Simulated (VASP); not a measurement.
These are LDA (Ceperley-Alder, Perdew-Zunger), VASP's LDA PAW potentials (set 64) (plane waves; VASP 6.6.1) values and carry that method's errors. Each cell was relaxed at this level.

Q: Which of these has an unstable (imaginary) mode at Γ?
A. BaCd2P2, P-3m1 (164)
B. TeWO6, Fm-3m (225)
C. K2Se, Fm-3m (225)
D. TiAl3, Pm-3m (221)

A: B, TeWO6, Fm-3m (225). Its optical Γ-point modes are 101i (×3), 231 (×3), 243 (×3), 346 (×3), 415 (×3), 706 (×2), 769 (×3), 1048 cm⁻¹.
